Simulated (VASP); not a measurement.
Computed with r2SCAN meta-GGA, VASP's PBE PAW potentials (set 64) (plane waves; VASP 6.6.1).

Input for VASP

File KPOINTS:
```
Automatic
0
G
 6 6 4
```

File POSCAR:
```
CdS
4.1612710
  0.5000000273  -0.8660254093   0.0000000000
  0.5000000273   0.8660254093   0.0000000000
  0.0000000000   0.0000000000   1.6244911501
Cd S
2 2
Cart
  0.5000000273  -0.2886757138   0.8122706748
  0.5000000273   0.2886757138   0.0000250997
  0.5000000273  -0.2886757138   1.4246536390
  0.5060078072   0.2886757138   0.6124080639
```

INCAR:
```
# general
SYSTEM   =  CdS
PREC     =  Accurate
ENCUT    =  480
LREAL    =  .FALSE.
LASPH    =  .TRUE.

# electronic loop
EDIFF    =  1E-7
NELM     =  100
ALGO     =  Normal
LMAXMIX  =  4
LMIXTAU  =  .TRUE.

# smearing
ISMEAR   =  0
SIGMA    =  0.05

# functional
METAGGA  =  R2SCAN

# ions
ISIF     =  2

# output
LWAVE    =  .FALSE.
LCHARG   =  .FALSE.
```

POTCAR, in this order: Cd S (PBE.64 set). Program: vasp_std.

Problem. Estimate the energy per atom (σ→0), largest force, band gap (on the k-mesh).

Solution. 
| Item | Result |
|---|---|
| energy per atom (σ→0) | -14.845 eV/atom |
| band gap (on the k-mesh) | 1.63 eV |
| largest force | 0.140 eV/Å |

File OSZICAR:
```
...
DAV:  26    -0.593780984372E+02   -0.56376E-05   -0.23305E-05  3976   0.323E-02    0.485E-02
DAV:  27    -0.593781288715E+02   -0.30434E-04   -0.17042E-05  3404   0.431E-02    0.366E-02
DAV:  28    -0.593781216493E+02    0.72222E-05   -0.12302E-05  3410   0.311E-02    0.119E-02
DAV:  29    -0.593781313145E+02   -0.96652E-05   -0.43393E-06  3404   0.223E-02    0.678E-03
DAV:  30    -0.593781348490E+02   -0.35345E-05   -0.15927E-06  3428   0.106E-02    0.397E-03
DAV:  31    -0.593781352581E+02   -0.40911E-06   -0.22469E-07  3204   0.453E-03    0.153E-03
DAV:  32    -0.593781351585E+02    0.99626E-07   -0.48689E-08  2206   0.211E-03
   1 F= -.59378135E+02 E0= -.59378135E+02  d E =-.831224E-14
```

The compound is CdS in the wurtzite structure. This cell was strained or had an atom moved on purpose.
